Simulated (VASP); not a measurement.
**In with PBEsol: from relaxation to properties**

Aim: relax In, then compute properties on the relaxed cell. The steps: relaxing cell and atoms (PBEsol), second relaxation, single point with fields (PBEsol), band structure (PBEsol), density of states (PBEsol), volume scan with PBEsol, fit for PBEsol and field gradients at the nuclei (PBEsol). The start is a cell from a database of measured crystal structures.

Main program and level: VASP 6.6.1; PBEsol; plane waves and PAW (In_d).

### Step 1. The structure

Before any relaxation, the start is as follows. Symmetry: I4/mmm, No. 139, tetragonal system. The conventional cell has a = 3.251 Å, b = 3.251 Å, c = 4.947 Å, α = 90.00°, β = 90.00°, γ = 90.00°. In has 12 In at 3.25 to 3.38 Å nearest.

Structure file:

```cif
data_structure
_symmetry_space_group_name_H-M 'I4/mmm'
_symmetry_Int_Tables_number 139
_cell_length_a 3.2509
_cell_length_b 3.2509
_cell_length_c 4.9474
_cell_angle_alpha 90.000
_cell_angle_beta 90.000
_cell_angle_gamma 90.000
_cell_volume 52.29
loop_
_atom_site_label
_atom_site_type_symbol
_atom_site_symmetry_multiplicity
_atom_site_Wyckoff_symbol
_atom_site_fract_x
_atom_site_fract_y
_atom_site_fract_z
_atom_site_occupancy
In1 In 2 a 0.00000 0.00000 0.00000 1
```

### Step 2. Relaxing cell and atoms (PBEsol)

The start need not lie at this functional's minimum. ISIF = 3 frees volume, shape and positions, and EDIFFG sets the threshold on forces and stress at which the search stops. PBEsol restores the gradient expansion of exchange and is tuned for the cells of solids.

File INCAR:

```
SYSTEM = In
PREC = Accurate
ENCUT = 400
EDIFF = 1E-06
NELM = 100
ISMEAR = 1
SIGMA = 0.2
LREAL = .FALSE.
ALGO = Normal
GGA = PS
NBANDS = 12
LORBIT = 11
LWAVE = .FALSE.
LCHARG = .FALSE.
KPAR = 2
IBRION = 2
NSW = 60
ISIF = 3
EDIFFG = -0.01
```

File POSCAR:

```
In
1.0
   -1.6254700000      1.6254700000      2.4737000000
    1.6254700000     -1.6254700000      2.4737000000
    1.6254700000      1.6254700000     -2.4737000000
In
1
Direct
    0.0000000000      0.0000000000      0.0000000000
```

File KPOINTS:

```
Automatic mesh
0
Gamma
11 11 11
0 0 0
```

Potentials, in the order of the species: In_d (PBE family, release 64).

The run is started by

```bash
> mpirun -np 2 vasp_std
```

The log of the run:

```text
[banner, memory and clock lines left out]
running    2 mpi-ranks, on    1 nodes
 distrk:  each k-point on    1 cores,    2 groups
 distr:  one band on    1 cores,    1 groups

 POSCAR found type information on POSCAR In
 POSCAR found :  1 types and       1 ions
|                                                                             |
|               ----> ADVICE to this user running VASP <----                  |
|                                                                             |
|     You enforced a specific xc type in the INCAR file but a different       |
|     [... a line on the potential file left out ...]
|     I HOPE YOU KNOW WHAT YOU ARE DOING!                                     |
|                                                                             |

 LDA part: xc-table for (Slater+PW92), standard interpolation
 POSCAR, INCAR and KPOINTS ok, starting setup
 FFT: planning ... GRIDC
 FFT: planning ... GRID_SOFT
 FFT: planning ... GRID
 WAVECAR not read
 entering main loop
       N       E                     dE             d eps       ncg     rms          rms(c)
DAV:   1     0.712720427810E+02    0.71272E+02   -0.54026E+03  3084   0.115E+03
DAV:   2     0.355887339095E+00   -0.70916E+02   -0.69024E+02  3132   0.264E+02
DAV:   3    -0.294711333880E+01   -0.33030E+01   -0.32930E+01  3648   0.601E+01
DAV:   4    -0.302010196667E+01   -0.72989E-01   -0.72973E-01  3828   0.869E+00
DAV:   5    -0.302298446520E+01   -0.28825E-02   -0.28824E-02  4220   0.153E+00    0.228E+00
DAV:   6    -0.298739734229E+01    0.35587E-01   -0.57606E-02  3812   0.494E+00    0.109E+00
DAV:   7    -0.298081851079E+01    0.65788E-02   -0.15131E-02  4012   0.232E+00    0.280E-01
DAV:   8    -0.298020135418E+01    0.61716E-03   -0.84136E-04  3852   0.495E-01    0.250E-02
DAV:   9    -0.298020379849E+01   -0.24443E-05   -0.11683E-05  4528   0.402E-02    0.158E-02
DAV:  10    -0.298020442773E+01   -0.62924E-06   -0.66788E-07  2280   0.109E-02
   1 F= -.29802044E+01 E0= -.29802702E+01  d E =-.298020E+01
 curvature:   0.00 expect dE= 0.000E+00 dE for cont linesearch  0.000E+00
 trial: gam= 0.00000 g(F)=  0.769E-61 g(S)=  0.374E-02 ort = 0.000E+00 (trialstep = 0.100E+01)
 search vector abs. value=  0.374E-02
 bond charge predicted
       N       E                     dE             d eps       ncg     rms          rms(c)
DAV:   1    -0.306429365381E+01   -0.84090E-01   -0.17588E+00  3828   0.271E+01    0.178E+00
DAV:   2    -0.299202873136E+01    0.72265E-01   -0.14302E-01  3688   0.834E+00    0.592E-01
DAV:   3    -0.298272777857E+01    0.93010E-02   -0.25829E-02  4476   0.338E+00    0.274E-01
DAV:   4    -0.298230766796E+01    0.42011E-03   -0.90301E-04  3432   0.285E-01    0.103E-01
DAV:   5    -0.298228077430E+01    0.26894E-04   -0.10732E-04  3688   0.102E-01    0.368E-02
DAV:   6    -0.298229128990E+01   -0.10516E-04   -0.13277E-05  4068   0.357E-02    0.215E-03
DAV:   7    -0.298229136681E+01   -0.76916E-07   -0.28495E-07  2404   0.815E-03
   2 F= -.29822914E+01 E0= -.29823923E+01  d E =-.208694E-02
[... from here on, the cycles between the ionic steps are left out ...]
   3 F= -.29823041E+01 E0= -.29824065E+01  d E =-.209972E-02
   4 F= -.29828102E+01 E0= -.29828342E+01  d E =-.506064E-03
   5 F= -.29839398E+01 E0= -.29837909E+01  d E =-.163563E-02
   6 F= -.29839453E+01 E0= -.29837627E+01  d E =-.164113E-02
   7 F= -.29839277E+01 E0= -.29836900E+01  d E =0.175646E-04
   8 F= -.29840323E+01 E0= -.29838227E+01  d E =-.870520E-04
   9 F= -.29840296E+01 E0= -.29838249E+01  d E =-.843431E-04
 curvature:  -0.37 expect dE=-0.394E-05 dE for cont linesearch -0.110E-05
 ZBRENT: interpolating
 opt :   0.6938  next Energy=    -2.984030 (dE=-0.851E-04)
 bond charge predicted
       N       E                     dE             d eps       ncg     rms          rms(c)
DAV:   1    -0.298404508005E+01   -0.15341E-04   -0.30641E-04  3876   0.361E-01    0.225E-02
DAV:   2    -0.298403401594E+01    0.11064E-04   -0.23960E-05  3632   0.104E-01    0.826E-03
DAV:   3    -0.298403219056E+01    0.18254E-05   -0.46430E-06  2656   0.451E-02    0.290E-03
DAV:   4    -0.298403184635E+01    0.34421E-06   -0.18084E-07  1672   0.558E-03
  10 F= -.29840318E+01 E0= -.29838255E+01  d E =-.865684E-04
 curvature:  -0.25 expect dE=-0.156E-05 dE for cont linesearch -0.851E-06
 trial: gam=-0.12051 g(F)=  0.657E-62 g(S)=  0.626E-05 ort = 0.320E-04 (trialstep = 0.148E+01)
 search vector abs. value=  0.291E-05
 reached required accuracy - stopping structural energy minimisation
```

Wall time 23 s (2 MPI ranks of Intel Xeon 6975P-C (Granite Rapids), shared host); peak memory 0.29 GiB; 44 s of CPU time.

The logs omit lines about the potential files and the build; timing stands in the text.

From OUTCAR (step 2):

```text
ion  position               nearest neighbor table
   1  0.000  0.000  0.000-

  LATTYP: Found a body centered tetragonal cell.
 ALAT       =     3.2509400000
 C/A-ratio  =     1.5218367611

 Subroutine GETGRP returns: Found 16 space group operations
 (whereof 16 operations were pure point group operations)

The static configuration has the point symmetry D_4h.

 Found    126 irreducible k-points:

   k-points           NKPTS =    126   k-points in BZ     NKDIM =    126   number of bands    NBANDS=     12

   dimension x,y,z NGX =    24 NGY =   24 NGZ =   24
   dimension x,y,z NGXF=    48 NGYF=   48 NGZF=   48

   ENCUT  =  400.0 eV  29.40 Ry    5.42 a.u.   5.51  5.51  5.51*2*pi/ulx,y,z

   NELECT =      13.0000    total number of electrons

 k-points in reciprocal lattice and weights: Automatic mesh
   0.00000000  0.00000000  0.00000000       0.001
   0.09090909  0.00000000 -0.00000000       0.006
   0.18181818  0.00000000 -0.00000000       0.006
   0.27272727  0.00000000 -0.00000000       0.006
   0.36363636  0.00000000 -0.00000000       0.006
   0.45454545  0.00000000 -0.00000000       0.006
   0.09090909  0.09090909 -0.00000000       0.006
   0.18181818  0.09090909 -0.00000000       0.012
   0.27272727  0.09090909 -0.00000000       0.012
[...]
-0.45454545  0.45454545  0.45454545       0.003
  -0.45454545 -0.45454545  0.45454545       0.002

 average (electrostatic) potential at core
       1 -93.3921

 E-fermi :   7.6630

 k-point     1 :       0.0000    0.0000    0.0000
  band No.  band energies     occupation
    ...
      2      -6.9009      2.00000
      3      -6.9009      2.00000
      4      -6.7656      2.00000
      5      -6.7047      2.00000
      6      -2.0941      2.00000
      7      18.4105      0.00000
      8      18.4105      0.00000
      9      18.5144      0.00000
     10      19.2497      0.00000
     11      21.8394      0.00000
    ...

 k-point     2 :       0.0909    0.0000   -0.0000
  band No.  band energies     occupation
    ...
      2      -6.8991      2.00000
      3      -6.8866      2.00000
      4      -6.7647      2.00000
      5      -6.7084      2.00000
      6      -1.9092      2.00000
      7      16.3402      0.00000
      8      18.0980      0.00000
      9      18.1456      0.00000
     10      19.0908      0.00000
     11      22.4135      0.00000
    ...

 k-point     3 :       0.1818    0.0000   -0.0000
  band No.  band energies     occupation
    ...
      2      -6.8937      2.00000
      3      -6.8587      2.00000
      4      -6.7448      2.00000
      5      -6.7071      2.00000
      6      -1.3474      2.00000
      7      13.1558      0.00000
      8      17.3582      0.00000
      9      17.6319      0.00000
     10      19.0211      0.00000
     11      21.8425      0.00000
    ...

  Total        0.0052159      0.0052159      0.0086846      0.0000000     -0.0000000      0.0000000
  in kB        0.3278102      0.3278102      0.5458134      0.0000000     -0.0000000      0.0000000
  external PRESSURE =       0.4004779 kB  Pullay stress =       0.0000000 kB

  energy-cutoff  :      400.00
  volume of cell :       25.49
      direct lattice vectors                 reciprocal lattice vectors
    -1.629971349  1.629971349  2.398802400     0.000000000  0.306753858  0.208437344
     1.629971349 -1.629971349  2.398802400     0.306753858  0.000000000  0.208437344
     1.629971349  1.629971349 -2.398802400     0.306753858  0.306753858  0.000000000

 POSITION                                       TOTAL-FORCE (eV/Angst)
 -----------------------------------------------------------------------------------
      0.00000     -0.00000      0.00000        -0.000000      0.000000      0.000000
 -----------------------------------------------------------------------------------
    total drift:                               -0.000000      0.000000     -0.000000

  FREE ENERGIE OF THE ION-ELECTRON SYSTEM (eV)
  ---------------------------------------------------
  free  energy   TOTEN  =        -2.9840318464 eV

  energy  without entropy=       -2.9834128790  energy(sigma->0) =       -2.98382552

 reached required accuracy - stopping structural energy minimisation

 total charge
# of ion       s       p       d       tot
------------------------------------------
    1        0.992   0.507   9.852  11.351

[... 3 further parts left out ...]
```

CONTCAR:

```
In
   1.00000000000000
    -1.6299713492174981    1.6299713492174981    2.3988023997252785
     1.6299713492174981   -1.6299713492174981    2.3988023997252785
     1.6299713492174981    1.6299713492174981   -2.3988023997252785
  In
     1
Direct
     0.0000000000000000    0.0000000000000000    0.0000000000000000
```

This run has no spin polarisation. Its electron count is odd, so without a moment it is a metal by construction. The k-mesh is coarse for a metal. The PAW data sets were made with PBE, which is usual practice but a small mismatch for other functionals. The run keeps the 16 symmetry operations of its start, so it cannot find a distortion of lower symmetry.

Relaxation path:

```
step  energy less that of the first step (eV)  largest force (eV/Å)  pressure (GPa)  volume (Å³)
   1                                   0.0000                0.0000           -0.96        26.14
   2                                  -0.0021                0.0000            0.00        25.56
   3                                  -0.0021                0.0000            0.09        25.52
   4                                  -0.0026                0.0000            0.02        25.49
   5                                  -0.0037                0.0000            0.20        25.40
   6                                  -0.0037                0.0000            0.27        25.39
   7                                  -0.0037                0.0000           -0.26        25.64
   8                                  -0.0038                0.0000           -0.05        25.51
   9                                  -0.0038                0.0000            0.05        25.49
  10                                  -0.0038                0.0000            0.04        25.49
```

```
conventional cell, symmetrised  before  after  change
                         a (Å)   3.251  3.260  +0.3 %
                         b (Å)   3.251  3.260  +0.3 %
                         c (Å)   4.947  4.798  -3.0 %
              volume (Å³/atom)   26.14  25.49  -2.5 %
```

The relaxed structure:

```
In
1.0
    -1.62997    1.62997    2.39880
     1.62997   -1.62997    2.39880
     1.62997    1.62997   -2.39880
In
1
Direct
  0.00000 0.00000 0.00000
```

Numbers from this step:

```yaml
electrons: 13
bands: 12
irreducible_k_points: 126
symmetry_operations: 16
free_energy_toten: -2.984 eV
energy_at_zero_smearing: -2.984 eV
fermi_energy: 7.663 eV
pressure: 0.04005 GPa
metallic: yes
scf_cycles_over_all_ionic_steps: 55
```

It ends with forces that vanish by symmetry and a pressure of 0.04 GPa. The volume lies -2.5 % from that of the database's start, which holds the thermal and zero-point expansion of its experiment.

### Step 3. Second relaxation

A relaxation keeps the plane waves of the cell it began with, so it is repeated from the new cell, on a basis made for it.

INCAR is that of step 2.

File POSCAR:

```
In
1.0
   -1.6299713492      1.6299713492      2.3988023997
    1.6299713492     -1.6299713492      2.3988023997
    1.6299713492      1.6299713492     -2.3988023997
In
1
Direct
    0.0000000000      0.0000000000      0.0000000000
```

KPOINTS is that of step 2.

The run is started by

```bash
> mpirun -np 2 vasp_std
```

The log of the run:

```text
[banner, memory and clock lines left out]
running    2 mpi-ranks, on    1 nodes
 distrk:  each k-point on    1 cores,    2 groups
 distr:  one band on    1 cores,    1 groups

 POSCAR found type information on POSCAR In
 POSCAR found :  1 types and       1 ions
 [... a notice as in an earlier step ...]

 LDA part: xc-table for (Slater+PW92), standard interpolation
 POSCAR, INCAR and KPOINTS ok, starting setup
 FFT: planning ... GRIDC
 FFT: planning ... GRID_SOFT
 FFT: planning ... GRID
 WAVECAR not read
 entering main loop
       N       E                     dE             d eps       ncg     rms          rms(c)
DAV:   1     0.716805922529E+02    0.71681E+02   -0.53757E+03  3088   0.116E+03
DAV:   2     0.246061901955E+00   -0.71435E+02   -0.69504E+02  3216   0.263E+02
DAV:   3    -0.295457790777E+01   -0.32006E+01   -0.31925E+01  3560   0.595E+01
DAV:   4    -0.302606740253E+01   -0.71489E-01   -0.71471E-01  3912   0.855E+00
DAV:   5    -0.302909684872E+01   -0.30294E-02   -0.30294E-02  4128   0.155E+00    0.241E+00
DAV:   6    -0.299154618843E+01    0.37551E-01   -0.60002E-02  3840   0.511E+00    0.114E+00
DAV:   7    -0.298446782469E+01    0.70784E-02   -0.15707E-02  4060   0.240E+00    0.292E-01
DAV:   8    -0.298379042508E+01    0.67740E-03   -0.86670E-04  3864   0.504E-01    0.258E-02
DAV:   9    -0.298379267897E+01   -0.22539E-05   -0.11071E-05  4432   0.391E-02    0.156E-02
DAV:  10    -0.298379331268E+01   -0.63371E-06   -0.68784E-07  2324   0.117E-02
   1 F= -.29837933E+01 E0= -.29835870E+01  d E =-.298379E+01
 curvature:   0.00 expect dE= 0.000E+00 dE for cont linesearch  0.000E+00
 trial: gam= 0.00000 g(F)=  0.211E-61 g(S)=  0.246E-05 ort = 0.000E+00 (trialstep = 0.100E+01)
 search vector abs. value=  0.246E-05
 reached required accuracy - stopping structural energy minimisation
```

Run time: 4.4 s. Hardware: 2 MPI ranks; peak memory 0.27 GiB.

Parts of OUTCAR (step 3):

```text
  LATTYP: Found a body centered tetragonal cell.
 ALAT       =     3.2599426984
 C/A-ratio  =     1.4716837820

The static configuration has the point symmetry D_4h.

 Found    126 irreducible k-points:

   ENCUT  =  400.0 eV  29.40 Ry    5.42 a.u.   5.43  5.43  5.43*2*pi/ulx,y,z

   NELECT =      13.0000    total number of electrons

 E-fermi :   7.6630

 k-point     1 :       0.0000    0.0000    0.0000
  band No.  band energies     occupation
    ...
      2      -6.9007      2.00000
      3      -6.9007      2.00000
      4      -6.7654      2.00000
      5      -6.7045      2.00000
      6      -2.0942      2.00000
      7      18.4103      0.00000
      8      18.4103      0.00000
      9      18.5142      0.00000
     10      19.2498      0.00000
     11      21.8444      0.00000
    ...

 k-point     2 :       0.0909    0.0000    0.0000
  band No.  band energies     occupation
    ...
      2      -6.8989      2.00000
      3      -6.8864      2.00000
      4      -6.7645      2.00000
      5      -6.7082      2.00000
      6      -1.9093      2.00000
      7      16.3401      0.00000
      8      18.0978      0.00000
      9      18.1455      0.00000
     10      19.0908      0.00000
     11      22.4137      0.00000
    ...

  Total        0.0046286      0.0046286      0.0028691      0.0000000     -0.0000000      0.0000000
  in kB        0.2908997      0.2908997      0.1803160      0.0000000     -0.0000000      0.0000000
  external PRESSURE =       0.2540385 kB  Pullay stress =       0.0000000 kB

 POSITION                                       TOTAL-FORCE (eV/Angst)
 -----------------------------------------------------------------------------------
      0.00000      0.00000      0.00000        -0.000000      0.000000      0.000000
 -----------------------------------------------------------------------------------
    total drift:                               -0.000000      0.000000      0.000000

  FREE ENERGIE OF THE ION-ELECTRON SYSTEM (eV)
  ---------------------------------------------------
  free  energy   TOTEN  =        -2.9837933127 eV

  energy  without entropy=       -2.9831744656  energy(sigma->0) =       -2.98358703

[... 7 parts as in an earlier step ...]

[... 6 further parts left out ...]
```

Little changed from the start: no atom moved by 0.005 Å and no cell edge by 0.1 %.

Numbers from this step:

| Property | Result |
| --- | --- |
| pressure | 0.02540 GPa |
| SCF cycles over all ionic steps | 10 |

It ends with forces that vanish by symmetry and a pressure of 0.03 GPa. The volume moved by under 0.01 %: the run met its threshold at the first step.

(Part 1 of 4 ends here.)

[Lines on the potential files, build, host, timing and source positions are cut from VASP's logs without a mark.]

[Logs are printed without paths, hosts, clocks, repeated set-up lines and the standing remarks that a program may print on its own settings, such as how far it seeks lower states.]

[Hosts, paths, dates, database ids (printed as entryN), source tags and the programs' standing remarks are cut or masked in the printed files.]

[A measured line is paired with the nearest computed mode of its activity, which favours agreement.]

[In band tables of VASP the shares of atoms and orbitals are scaled to a sum of 1 inside the atoms' spheres.]
